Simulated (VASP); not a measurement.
# Be2Ag (P6/mmm) in VASP: single point with PBE

Aim: the single point of Be2Ag with PBE.

Everything below comes from runs of VASP 6.6.1. Logs are shortened: lines on timing, memory, paths and dates and some standing lists are left out, and cuts for length are marked.

## 1. The cell of the first run

The structure is hexagonal, space group P6/mmm (No. 191). Conventional cell: a = 3.885 Å, b = 3.885 Å, c = 2.639 Å, α = 90.00°, β = 90.00°, γ = 120.00°. Within 3.0 Å of Be (site symmetry -6m2) lie 5 Be at 2.24 to 2.64 Å and 6 Ag at 2.60 Å. Within 3.4 Å of Ag (site symmetry 6/mmm) lie 12 Be at 2.60 Å and 2 Ag at 2.64 Å.

The cell was generated, and may not be a known phase.

## 2. Single point, PBE

The input, INCAR:

```
SYSTEM = Be2Ag
PREC     = Accurate       ! precision mode
ENCUT    = 630            ! plane-wave cutoff, eV
EDIFF    = 1E-6           ! SCF threshold, eV
ISMEAR   = 0              ! smearing method
SIGMA    = 0.1            ! smearing width, eV
LREAL    = .FALSE.        ! projectors in reciprocal space
LASPH    = .TRUE.         ! aspherical terms in the spheres
NELM     = 120            ! most SCF steps
ALGO     = Normal         ! electronic algorithm
ISIF     = 2              ! what is computed and relaxed
LWAVE    = .FALSE.        ! write WAVECAR
LCHARG   = .FALSE.        ! write CHGCAR
GGA      = PE             ! functional
NBANDS   = 18             ! bands
GGA_COMPAT= .FALSE.
```

The input, KPOINTS:

```
regular mesh
0
G
  15 15 18
  0 0 0
```

The input, POSCAR:

```
Be2Ag
1.0
    3.8853653577      0.0000000000      0.0000000000
   -1.9426826788      3.3648251027      0.0000000000
    0.0000000000      0.0000000000      2.6391793836
Be Ag
2 1
Direct
    0.3333333333      0.6666666667      0.5000000000
    0.6666666667      0.3333333333      0.5000000000
    0.0000000000      0.0000000000      0.0000000000
```

Potentials or basis: VASP PAW PBE potentials, release 64 (Be, Ag_sv_GW).

Started as:

```sh
cat potpaw_PBE.64/Be/POTCAR potpaw_PBE.64/Ag_sv_GW/POTCAR > POTCAR
mpirun -np 1 vasp_std > vasp.out
```

OUTCAR:

```text
SYSTEM = Be2Ag
   PREC = Accurate
   ENCUT = 630
   EDIFF = 1E-6
   ISMEAR = 0
   LREAL = .FALSE.
   LASPH = .TRUE.
   NELM = 120
   ISIF = 2
   GGA = PE

 ion  position               nearest neighbor table
   1  0.333  0.667  0.500-   2 2.24   2 2.24   2 2.24
   2  0.667  0.333  0.500-   1 2.24   1 2.24   1 2.24
   3  0.000  0.000  0.000-

  LATTYP: Found a hexagonal cell.
 ALAT       =     3.8853653577
 C/A-ratio  =     0.6792615728

  Lattice vectors:

 A1 = (   3.8853653577,   0.0000000000,   0.0000000000)
 A2 = (  -1.9426826788,   3.3648251027,   0.0000000000)
 A3 = (   0.0000000000,   0.0000000000,   2.6391793836)

Analysis of symmetry for initial positions (statically):
=====================================================================
 Subroutine PRICEL returns:
 Original cell was already a primitive cell.

 Routine SETGRP: Setting up the symmetry group for a
 hexagonal supercell.

 Subroutine GETGRP returns: Found 24 space group operations
 (whereof 24 operations were pure point group operations)
 out of a pool of 24 trial point group operations.

The static configuration has the point symmetry D_6h.

Analysis of symmetry for dynamics (positions and initial velocities):
=====================================================================
 Subroutine PRICEL returns:
 Original cell was already a primitive cell.

 Routine SETGRP: Setting up the symmetry group for a
 hexagonal supercell.

 Subroutine GETGRP returns: Found 24 space group operations
 (whereof 24 operations were pure point group operations)
 out of a pool of 24 trial point group operations.

The dynamic configuration has the point symmetry D_6h.

 Subroutine INISYM returns: Found 24 space group operations
 (whereof 24 operations are pure point group operations),
 and found     1 'primitive' translations

----------------------------------------------------------------------------------------

                                     Primitive cell

  volume of cell :      34.5035

  direct lattice vectors                    reciprocal lattice vectors
     3.885365358  0.000000000  0.000000000     0.257376053  0.148596133  0.000000000
    -1.942682679  3.364825103  0.000000000     0.000000000  0.297192267  0.000000000
     0.000000000  0.000000000  2.639179384     0.000000000  0.000000000  0.378905658

  length of vectors
     3.885365358  3.885365358  2.639179384     0.297192267  0.297192267  0.378905658

  position of ions in fractional coordinates (direct lattice)
     0.333333333  0.666666667  0.500000000
     0.666666667  0.333333333  0.500000000
     0.000000000  0.000000000  0.000000000

  ion indices of the primitive-cell ions
   primitive index   ion index
                 1           1
                 2           2
                 3           3

----------------------------------------------------------------------------------------

 KPOINTS: regular mesh

Automatic generation of k-mesh.
 Grid dimensions read from file:
 generate k-points for:   15   15   18

 Generating k-lattice:

  Cartesian coordinates                     Fractional coordinates (reciprocal lattice)
     0.017158404  0.009906409  0.000000000     0.066666667  0.000000000  0.000000000
     0.000000000  0.019812818  0.000000000     0.000000000  0.066666667  0.000000000
     0.000000000  0.000000000  0.021050314     0.000000000  0.000000000  0.055555556

  Length of vectors
     0.019812818  0.019812818  0.021050314

  Shift w.r.t. Gamma in fractional coordinates (k-lattice)
     0.000000000  0.000000000  0.000000000

 Subroutine IBZKPT returns following result:
 ===========================================

 Found    270 irreducible k-points:

 Following reciprocal coordinates:
            Coordinates               Weight
  0.000000  0.000000  0.000000      1.000000
  0.066667  0.000000  0.000000      6.000000
  0.133333  0.000000  0.000000      6.000000
  0.200000 -0.000000  0.000000      6.000000
  0.266667  0.000000  0.000000      6.000000
  0.333333 -0.000000  0.000000      6.000000
[... 16 lines left out ...]
  0.333333  0.200000  0.000000     12.000000
  0.400000  0.200000  0.000000      6.000000
 [... further k-points ...]
   k-points           NKPTS =    270   k-points in BZ     NKDIM =    270   number of bands    NBANDS=     18
   number of dos      NEDOS =    301   number of ions     NIONS =      3
   total plane-waves  NPLWV =  24576
   dimension x,y,z NGX =    32 NGY =   32 NGZ =   24
   dimension x,y,z NGXF=    64 NGYF=   64 NGZF=   48
   ions per type =               2   1
   NGX,Y,Z   is equivalent  to a cutoff of  13.69, 13.69, 15.12 a.u.
   NGXF,Y,Z  is equivalent  to a cutoff of  27.38, 27.38, 30.24 a.u.
 SYSTEM =  Be2Ag
   PREC   = accura    normal or accurate (medium, high low for compatibility)
   ISTART =      0    job   : 0-new  1-cont  2-samecut
   ICHARG =      2    charge: 1-file 2-atom 10-const
   ISPIN  =      1    spin polarized calculation?
   LNONCOLLINEAR =      F non collinear calculations
   LSORBIT =      F    spin-orbit coupling
   LASPH  =      T    aspherical Exc in radial PAW
   ENCUT  =  630.0 eV  46.30 Ry    6.80 a.u.   7.95  7.95  5.40*2*pi/ulx,y,z
   NELM   =    120;   NELMIN=  2; NELMDL= -5     # of ELM steps
   EDIFF  = 0.1E-05   stopping-criterion for ELM
   LREAL  =      F    real-space projection
   EDIFFG = 0.1E-04   stopping-criterion for IOM
   NSW    =      0    number of steps for IOM
   IBRION =     -1    ionic relax: 0-MD 1-quasi-New 2-CG
   NFREE  =      0    steps in history (QN), initial steepest desc. (CG)
   ISIF   =      2    stress and relaxation
   ISYM   =      2    0-nonsym 1-usesym 2-fastsym
   POTIM  = 0.5000    time-step for ionic-motion
   TEBEG  =    0.0;   TEEND  =   0.0 temperature during run
   PSTRESS=    0.0 pullay stress
   NELECT =      23.0000    total number of electrons
   NUPDOWN=      -1.0000    fix difference up-down
   EMIN   =  10.00;   EMAX   =-10.00  energy-range for DOS
   EFERMI =   0.00;   METHOD = LEGACY
   ISMEAR =     0;   SIGMA  =   0.10  broadening in eV -4-tet -1-fermi 0-gaus
   EFERMI_NEDOS =   21; number of points for ismear=-14 and -15
   IALGO  =     38    algorithm
   IMIX   =      4    mixing-type and parameters
     AMIX     =   0.40;   BMIX     =  1.00
     AMIX_MAG =   1.60;   BMIX_MAG =  1.00
  volume/ion in A,a.u.               =      11.50        77.61
  Fermi-wavevector in a.u.,A,eV,Ry     =   1.430089  2.702476 27.826011  2.045154
  Thomas-Fermi vector in A             =   2.549972
   LORBIT       =      0    0 simple, 1 ext, 2 COOP (PROOUT), +10 PAW based schemes
   GGA     = PE    functional components
   LHFCALC =     F    Hartree Fock is set to
   AEXX    =    0.0000 exact exchange contribution
   IVDW    =     0    specifies the selected vdW correction
   LEPSILON=     F    determine dielectric tensor
   LRPA    =     F    only Hartree local field effects (RPA)
 non-spin polarized calculation
 Gauss-broadening in eV      SIGMA  =   0.10
  energy-cutoff  :      630.00
  volume of cell :       34.50
 maximum number of plane-waves:      1251
 NGX is ok and might be reduce to    32
   NGX = 15   NGY = 15   NGZ = 11

 number of electron      22.9999992 magnetization

 Free energy of the ion-electron system (eV)
  ---------------------------------------------------
  ext. energy  EPLUGINS =         0.00000000
  ---------------------------------------------------
  free energy    TOTEN  =        -7.45912797 eV

  energy without entropy =       -7.45625955  energy(sigma->0) =       -7.45769376

 E-fermi :   7.3198     XC(G=0): -11.4395

 val. band max:        7.3192960931   @ k =   0.1333   0.0000   0.3333
 cond. band min:       7.3219875705   @ k =   0.2000  -0.0000   0.2778
 fundamental gap:      0.0026914774
 Fermi energy:         7.3197553986

 k-point     1 :       0.0000    0.0000    0.0000
  band No.  band energies     occupation
      1     -86.1031      2.00000
      2     -49.5270      2.00000
      3     -49.5270      2.00000
      4     -49.4423      2.00000
      5      -2.6844      2.00000
      6       0.0735      2.00000
[... 10 lines left out ...]
     17      15.9034      0.00000
     18      20.4803      0.00000

 k-point     2 :       0.0667    0.0000    0.0000
  band No.  band energies     occupation
      1     -86.1031      2.00000
      2     -49.5271      2.00000
      3     -49.5270      2.00000
      4     -49.4423      2.00000
      5      -2.6313      2.00000
      6       0.0766      2.00000
[... 10 lines left out ...]
     17      16.1283      0.00000
     18      20.3618      0.00000

 k-point     3 :       0.1333    0.0000    0.0000
  band No.  band energies     occupation
      1     -86.1031      2.00000
      2     -49.5274      2.00000
      3     -49.5271      2.00000
      4     -49.4423      2.00000
      5      -2.4738      2.00000
      6       0.0860      2.00000
[... 10 lines left out ...]
     17      16.7783      0.00000
     18      20.0406      0.00000

 k-point     4 :       0.2000   -0.0000    0.0000
  band No.  band energies     occupation
      1     -86.1031      2.00000
      2     -49.5279      2.00000
      3     -49.5272      2.00000
      4     -49.4423      2.00000
      5      -2.2189      2.00000
      6       0.1013      2.00000
[... 375 lines left out ...]
      4     -49.4422      2.00000
      5      -1.0040      2.00000
      6       0.1974      2.00000
[... 10 lines left out ...]
     17      18.1143      0.00000
     18      18.1770      0.00000

 k-point    23 :       0.3333    0.2000    0.0000
  band No.  band energies     occupation
      1     -86.1031      2.00000
      2     -49.5293      2.00000
      3     -49.5282      2.00000
      4     -49.4422      2.00000
      5      -0.6912      2.00000
      6       0.2399      2.00000
[... 10 lines left out ...]
     17      17.7082      0.00000
     18      18.7214      0.00000

 k-point    24 :       0.4000    0.2000    0.0000
  band No.  band energies     occupation
      1     -86.1031      2.00000
      2     -49.5293      2.00000
      3     -49.5283      2.00000
      4     -49.4422      2.00000
      5      -0.5689      2.00000
      6       0.2531      2.00000
[... 10 lines left out ...]
     17      17.4398      0.00000
     18      19.2063      0.00000

 [... further k-points ...]

------------------------ aborting loop because EDIFF is reached ----------------------------------------

  FORCE on cell =-STRESS in cart. coord.  units (eV):
  Direction    XX          YY          ZZ          XY          YZ          ZX
  --------------------------------------------------------------------------------------
  -------------------------------------------------------------------------------------
  Total       -0.0299921     -0.0299921     -0.0418159     -0.0000000      0.0000000     -0.0000000
  in kB       -1.3926895     -1.3926895     -1.9417289     -0.0000000      0.0000000     -0.0000000
  external PRESSURE =      -1.5757026 kB  Pullay stress =       0.0000000 kB

 VOLUME and BASIS-vectors are now :
 -----------------------------------------------------------------------------
  energy-cutoff  :      630.00
  volume of cell :       34.50
      direct lattice vectors                 reciprocal lattice vectors
     3.885365358  0.000000000  0.000000000     0.257376053  0.148596133  0.000000000
    -1.942682679  3.364825103  0.000000000     0.000000000  0.297192267  0.000000000
     0.000000000  0.000000000  2.639179384     0.000000000  0.000000000  0.378905658

 POSITION                                       TOTAL-FORCE (eV/Angst)
 -----------------------------------------------------------------------------------
     -0.00000      2.24322      1.31959         0.000000      0.000000      0.000000
      1.94268      1.12161      1.31959        -0.000000      0.000000     -0.000000
      0.00000      0.00000      0.00000        -0.000000      0.000000     -0.000000
 -----------------------------------------------------------------------------------
    total drift:                                0.000000     -0.000000      0.000000

  FREE ENERGIE OF THE ION-ELECTRON SYSTEM (eV)
  ---------------------------------------------------
  free  energy   TOTEN  =        -7.4591279742 eV

  energy  without entropy=       -7.4562595504  energy(sigma->0) =       -7.45769376
```

Run time: 2.4 min. Hardware: 1 thread of Intel Xeon Platinum 8259CL at 2.50GHz (Skylake/Cascade Lake), shared host; peak memory 0.39 GiB.

Results:

| Quantity | Value |
| --- | --- |
| Free energy | -7.4591 eV |
| Pressure | -0.2 GPa |
| Band gap on the k mesh | zero (an odd number of electrons rules out a gap without spin polarisation) |
